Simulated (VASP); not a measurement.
Method: modified Becke-Johnson potential (mBJ), VASP's PBE PAW potentials (set 64) (plane waves; VASP).

VASP ran on this input.

**INCAR**
```
SYSTEM=MoSe2
PREC=Accurate; ENCUT=400; LREAL=F
LASPH=T
EDIFF=1E-6; NELM=200; ALGO=Normal
LMAXMIX=4; LMIXTAU=T
ISMEAR=0; SIGMA=0.05
METAGGA=MBJ
ISIF=0
LWAVE=F; LCHARG=F
```

POSCAR:
```
MoSe2
1.0
  3.3204520800   0.0000000000   0.0000000000
 -1.6602260401   2.8755957201   0.0000000000
  0.0000000000   0.0000000000  14.3824401206
Mo Se
2 4
Cart
  0.0000000000   0.0000000000   3.5956100302
  0.0000000000   0.0000000000  10.7868300904
 -0.0000016603   1.9170647719   5.2667495552
  1.6602277002   0.9585309482   9.1156905654
  1.6602277002   0.9585309482  12.4579696155
 -0.0000016603   1.9170647719   1.9244705051
```

KPOINTS_OPT:
```
k-points along high-symmetry lines
5
Line-mode
Reciprocal
  0.000000   0.000000   0.000000 ! GAMMA
  0.500000   0.000000   0.000000 ! M

  0.500000   0.000000   0.000000 ! M
  0.333333   0.333333   0.000000 ! K

  0.333333   0.333333   0.000000 ! K
  0.000000   0.000000   0.000000 ! GAMMA

  0.000000   0.000000   0.000000 ! GAMMA
  0.000000   0.000000   0.500000 ! A

  0.000000   0.000000   0.500000 ! A
  0.500000   0.000000   0.500000 ! L

  0.500000   0.000000   0.500000 ! L
  0.333333   0.333333   0.500000 ! H

  0.333333   0.333333   0.500000 ! H
  0.000000   0.000000   0.500000 ! A

  0.500000   0.000000   0.500000 ! L
  0.500000   0.000000   0.000000 ! M

  0.333333   0.333333   0.500000 ! H
  0.333333   0.333333   0.000000 ! K
```

### KPOINTS
```
K-points
0
Gamma
 6 6 2
0 0 0
```

POTCAR, in this order: Mo_sv Se (PBE.64 set). Program: vasp_std. Read from the step before: WAVECAR.

Output of the run:

OSZICAR:
```
       N       E                     dE             d eps       ncg     rms          rms(c)
DAV:   1     0.869250094431E+03    0.86925E+03   -0.63327E+00   868   0.227E+01    0.556E+00
DAV:   2     0.869064886044E+03   -0.18521E+00   -0.37265E+00   868   0.121E+01    0.113E+01
DAV:   3     0.868432735725E+03   -0.63215E+00   -0.61215E-01   931   0.295E+00    0.147E+01
DAV:   4     0.869358372775E+03    0.92564E+00   -0.86755E-01  1081   0.402E+00    0.955E+00
DAV:   5     0.871007887164E+03    0.16495E+01   -0.26045E+00   956   0.646E+00    0.409E+00
DAV:   6     0.871504326579E+03    0.49644E+00   -0.24399E-01   952   0.179E+00    0.219E+00
DAV:   7     0.871489945267E+03   -0.14381E-01   -0.34558E-02   945   0.756E-01    0.215E+00
DAV:   8     0.871894700887E+03    0.40476E+00   -0.96271E-02   959   0.110E+00    0.697E-01
DAV:   9     0.871940862295E+03    0.46161E-01   -0.17269E-02  1015   0.783E-01    0.657E-01
DAV:  10     0.871831298838E+03   -0.10956E+00   -0.14355E-02  1030   0.440E-01    0.161E-01
DAV:  11     0.871820150943E+03   -0.11148E-01   -0.65818E-04  1084   0.120E-01    0.111E-01
DAV:  12     0.871797048615E+03   -0.23102E-01   -0.62167E-04   903   0.129E-01    0.469E-02
DAV:  13     0.871807415235E+03    0.10367E-01   -0.33670E-04   987   0.839E-02    0.254E-02
DAV:  14     0.871809955712E+03    0.25405E-02   -0.41876E-05   889   0.368E-02    0.236E-02
DAV:  15     0.871810346741E+03    0.39103E-03   -0.42062E-05   883   0.300E-02    0.108E-02
DAV:  16     0.871807886715E+03   -0.24600E-02   -0.42558E-06   889   0.102E-02    0.865E-03
DAV:  17     0.871807863351E+03   -0.23364E-04   -0.28003E-05   840   0.237E-02    0.175E-02
DAV:  18     0.871807855908E+03   -0.74429E-05   -0.33270E-06   854   0.110E-02    0.234E-02
DAV:  19     0.871805145716E+03   -0.27102E-02   -0.11102E-06   663   0.487E-03    0.101E-02
DAV:  20     0.871802862872E+03   -0.22828E-02   -0.47336E-06   805   0.117E-02    0.111E-02
DAV:  21     0.871801622967E+03   -0.12399E-02   -0.17505E-06   613   0.814E-03    0.115E-02
DAV:  22     0.871800071388E+03   -0.15516E-02   -0.86614E-07   541   0.568E-03    0.493E-03
DAV:  23     0.871799469003E+03   -0.60238E-03   -0.44200E-07   518   0.431E-03    0.394E-03
DAV:  24     0.871799036848E+03   -0.43216E-03   -0.64214E-08   497   0.137E-03    0.170E-03
DAV:  25     0.871798845717E+03   -0.19113E-03   -0.36705E-08   518   0.109E-03    0.154E-03
DAV:  26     0.871798788319E+03   -0.57397E-04   -0.13036E-08   504   0.641E-04    0.140E-03
DAV:  27     0.871798779886E+03   -0.84329E-05   -0.44056E-09   518   0.296E-04    0.138E-03
DAV:  28     0.871798676087E+03   -0.10380E-03   -0.39975E-09   483   0.358E-04    0.780E-04
DAV:  29     0.871798558746E+03   -0.11734E-03   -0.41213E-09   497   0.377E-04    0.328E-04
DAV:  30     0.871798509136E+03   -0.49610E-04   -0.19498E-09   483   0.261E-04    0.210E-04
DAV:  31     0.871798505329E+03   -0.38073E-05   -0.79530E-10   497   0.158E-04    0.279E-04
DAV:  32     0.871798483305E+03   -0.22024E-04   -0.46133E-10   483   0.999E-05    0.175E-04
DAV:  33     0.871798438037E+03   -0.45268E-04   -0.34715E-10   497   0.924E-05    0.463E-05
DAV:  34     0.871798442477E+03    0.44397E-05   -0.25170E-10   490   0.912E-05    0.466E-05
DAV:  35     0.871798448118E+03    0.56408E-05   -0.72072E-11   497   0.361E-05    0.745E-05
DAV:  36     0.871798443826E+03   -0.42922E-05   -0.35022E-11   490   0.275E-05    0.310E-05
DAV:  37     0.871798441632E+03   -0.21939E-05   -0.14983E-11   497   0.135E-05    0.174E-05
DAV:  38     0.871798439645E+03   -0.19872E-05   -0.12268E-11   490   0.120E-05    0.411E-06
DAV:  39     0.871798439230E+03   -0.41440E-06    0.85953E-13   483   0.713E-06
   1 F= 0.87179844E+03 E0= 0.87179844E+03  d E =-.195970E-11
       N       E                     dE             ncg
       N       E                     dE             ncg
       N       E                     dE             ncg
       N       E                     dE             ncg
```

File OUTCAR:
```
------------------------ aborting loop because EDIFF is reached ----------------------------------------
  volume of cell :      137.33
      direct lattice vectors                 reciprocal lattice vectors
     3.320452080  0.000000000  0.000000000     0.301163810  0.173877015  0.000000000
    -1.660226040  2.875595720  0.000000000     0.000000000  0.347754030  0.000000000
     0.000000000  0.000000000 14.382440121     0.000000000  0.000000000  0.069529231
  FREE ENERGIE OF THE ION-ELECTRON SYSTEM (eV)
  ---------------------------------------------------
  free  energy   TOTEN  =       871.7984392301 eV

  energy  without entropy=      871.7984392301  energy(sigma->0) =      871.79843923

     CMBJ =    1.0000

     CMBJA=   -0.0120

     CMBJB=    1.0230

     CMBJE=    0.5000

    CMBJ =    1.2432
```
(Selected blocks of OUTCAR.)

**OUTCAR**
```
 val. band max:        4.9035428931   @ k =   0.0000   0.0000   0.0000

 cond. band min:       6.3224551134   @ k =   0.3333   0.3333   0.0000


 Fermi energy:         5.1311963929

 k-point     1 :       0.0000    0.0000    0.0000
  band No.  band energies     occupation
      1     -56.0691      2.00000
      2     -56.0691      2.00000
      3     -30.2012      2.00000
      4     -30.2012      2.00000
      5     -30.0786      2.00000
      6     -30.0786      2.00000
      7     -30.0784      2.00000
      8     -30.0784      2.00000
      9      -9.3472      2.00000
     10      -9.2863      2.00000
     11      -8.3802      2.00000
     12      -8.2854      2.00000
     13      -0.6084      2.00000
     14      -0.2210      2.00000
     15       2.5377      2.00000
     16       2.6944      2.00000
     17       2.6944      2.00000
     18       2.6984      2.00000
     19       2.6984      2.00000
     20       3.5711      2.00000
     21       3.6000      2.00000
     22       3.6000      2.00000
     23       3.6027      2.00000
     24       3.6027      2.00000
     25       4.4062      2.00000
     26       4.9035      2.00000
     27       7.6688      0.00000
     28       7.6688      0.00000
     29       7.7075      0.00000
     30       7.7075      0.00000
     31       7.8688      0.00000

 k-point     2 :       0.1667    0.0000    0.0000
  band No.  band energies     occupation
      1     -56.0637      2.00000
      2     -56.0637      2.00000
      3     -30.1886      2.00000
      4     -30.1886      2.00000
      5     -30.1378      2.00000
      6     -30.1378      2.00000
      7     -30.0923      2.00000
      8     -30.0922      2.00000
      9      -8.9962      2.00000
     10      -8.9379      2.00000
     11      -8.1875      2.00000
     12      -8.1030      2.00000
     13      -0.2081      2.00000
     14       0.1672      2.00000
     15       1.8873      2.00000
     16       1.8967      2.00000
     17       1.9201      2.00000
...
```

mBJ is a potential without an energy functional, so only the levels count. Without a dispersion term in the relaxation, distances and binding between the weakly bound layers, chains or molecules are unreliable, and so is what depends on them.

The structure comes from a computed database's MoSe2 entry (P6_3/mmc); how it stands against other phases isn't given here. It was relaxed first. The cell's shape comes from a PBE relaxation.
